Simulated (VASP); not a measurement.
Given:

```xyz
4
Lattice="3.5104 0.0000 0.0000 0.0000 3.5104 0.0000 0.0000 0.0000 3.5104" Properties=species:S:1:pos:R:3 pbc="T T T"
Fe     0.0000     0.0000     0.0000
Ni     0.0000     1.7552     1.7552
Ni     1.7552     0.0000     1.7552
Ni     1.7552     1.7552     0.0000
```

All values below come from PBE GGA, VASP's PBE PAW potentials (set 64) (plane waves; VASP 6.6.1). Settings: 300 eV cut-off, 6×6×6 Γ-centred mesh, Fermi-Dirac smearing of 0.10 eV, potentials Fe Ni.

At this cut-off the stress carries a Pulay error, which pulls relaxed volumes low. The run has a spin-polarised start.

Q: What does the run give for the cell moment, energy per atom (σ→0), pressure, band gap (on the k-mesh) with the smallest direct gap where there is one?

A: 
| Item | Value |
|---|---|
| band gap (on the k-mesh) | none (metal, semimetal or under 0.01 eV) |
| cell moment | 4.85 μB |
| energy per atom (σ→0) | -6.256 eV/atom |
| pressure | 5.77 GPa |

Q: Give the moment on each site (PAW-sphere projection).

A: 
| site | moment (μB) |
|---|---|
| Fe1 | 2.88 |
| Ni2 | 0.66 |
| Ni3 | 0.66 |
| Ni4 | 0.66 |

The structure comes from a computed database's FeNi3 entry; how it stands against other phases isn't given here. The cell was not relaxed at this level.
